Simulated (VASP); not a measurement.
OSZICAR of a VASP run on Sr:

**OSZICAR**
```
       N       E                     dE             d eps       ncg     rms          rms(c)
DAV:   1    -0.175397461589E+02   -0.17540E+02   -0.19727E-05  1320   0.921E-03    0.206E-02
DAV:   2    -0.175397543719E+02   -0.82129E-05   -0.10157E-04  1408   0.168E-02    0.432E-02
DAV:   3    -0.175397434285E+02    0.10943E-04   -0.36835E-05  1160   0.107E-02    0.454E-03
DAV:   4    -0.175397435342E+02   -0.10562E-06   -0.22299E-06  1152   0.269E-03
   1 F= -.17539744E+02 E0= -.17539483E+02  d E =-.782825E-03
```

**Question.** Which electronic solver shows in the log?

**Answer.** It is blocked Davidson (ALGO = Normal, or the opening steps of other solvers). The INCAR had ALGO = Normal.

**Question.** Can the final energy be trusted as converged?

**Answer.** The run converged. It stopped with EDIFF = 1E-6, NELM = 100 (PBE GGA, plane waves, VASP's PBE PAW potentials (set 64)).

The cell is a thin slab with vacuum, built from Sr (fcc): (210) face.
